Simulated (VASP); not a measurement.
These are PBE0 hybrid, VASP's PBE PAW potentials (set 64) (plane waves; VASP) values and carry that method's errors.

VASP ran on this input.

### POSCAR
```
MgSe
1
    0.0000000000     2.6959229802     2.6959229802
    2.6959229802     0.0000000000     2.6959229802
    2.6959229802     2.6959229802     0.0000000000
Mg Se
1 1
Direct
  0.0000000000   0.0000000000   0.0000000000
  0.5000000000   0.5000000000   0.5000000000
```

### INCAR
```
SYSTEM=MgSe
PREC=Accurate; ENCUT=520; LREAL=F
LASPH=T; ISYM=3
EDIFF=1E-6; NELM=60; ALGO=Normal
LMAXMIX=4
ISMEAR=0; SIGMA=0.05
GGA=PE; LHFCALC=T; AEXX=0.25
HFRCUT=-1; PRECFOCK=Fast
ISIF=2
LWAVE=F; LCHARG=F
```

File KPOINTS:
```
Regular mesh
0
Gamma
6 6 6
```

POTCAR, in this order: Mg Se (PBE.64 set). Program: vasp_std. Read from the step before: WAVECAR.

The run wrote:

**OSZICAR**
```
       N       E                     dE             d eps       ncg     rms          rms(c)
DAV:   1    -0.928814371773E+01   -0.92881E+01   -0.35859E-01   256   0.463E+00    0.158E+00
DAV:   2    -0.929131328383E+01   -0.31696E-02   -0.64110E-03   336   0.607E-01    0.106E+00
DAV:   3    -0.929073293516E+01    0.58035E-03   -0.20494E-04   312   0.134E-01    0.614E-01
DAV:   4    -0.929048686381E+01    0.24607E-03   -0.10048E-04   272   0.759E-02    0.350E-01
DAV:   5    -0.929040246463E+01    0.84399E-04   -0.45416E-05   304   0.497E-02    0.197E-01
DAV:   6    -0.929037323517E+01    0.29229E-04   -0.14088E-05   312   0.285E-02    0.109E-01
DAV:   7    -0.929036287348E+01    0.10362E-04   -0.42955E-06   304   0.165E-02    0.595E-02
DAV:   8    -0.929035924977E+01    0.36237E-05   -0.14701E-06   240   0.101E-02    0.320E-02
DAV:   9    -0.929035803047E+01    0.12193E-05   -0.56683E-07   128   0.675E-03    0.168E-02
DAV:  10    -0.929035764716E+01    0.38331E-06   -0.22294E-07   144   0.451E-03
   1 F= -.92903576E+01 E0= -.92903576E+01  d E =-.505037E-13
```

**OUTCAR**
```
------------------------ aborting loop because EDIFF is reached ----------------------------------------
  FORCE on cell =-STRESS in cart. coord.  units (eV):
  Direction    XX          YY          ZZ          XY          YZ          ZX
  --------------------------------------------------------------------------------------
  Total        0.6457979      0.6457979      0.6457979     -0.0000000     -0.0000000      0.0000000
  in kB       26.4030902     26.4030902     26.4030902     -0.0000000     -0.0000000      0.0000000
  external PRESSURE =      26.4030902 kB  Pullay stress =       0.0000000 kB
  volume of cell :       39.19
      direct lattice vectors                 reciprocal lattice vectors
     0.000000000  2.695922980  2.695922980    -0.185465239  0.185465239  0.185465239
     2.695922980  0.000000000  2.695922980     0.185465239 -0.185465239  0.185465239
     2.695922980  2.695922980  0.000000000     0.185465239  0.185465239 -0.185465239
 POSITION                                       TOTAL-FORCE (eV/Angst)
 -----------------------------------------------------------------------------------
      0.00000      0.00000      0.00000        -0.000000      0.000000     -0.000000
      2.69592      2.69592      2.69592         0.000000     -0.000000      0.000000
 -----------------------------------------------------------------------------------
    total drift:                               -0.000000     -0.000000     -0.000000
  FREE ENERGIE OF THE ION-ELECTRON SYSTEM (eV)
  ---------------------------------------------------
  free  energy   TOTEN  =        -9.2903576472 eV

  energy  without entropy=       -9.2903576472  energy(sigma->0) =       -9.29035765

  exchange ACFDT corr.  =         0.00000000  see jH, gK, PRB 81, 115126
```
(Selected blocks of OUTCAR.)

The compound is MgSe in the rock salt structure. This cell is one point of a volume scan, at 0.94 of the reference volume. The cell's shape comes from a PBE relaxation.
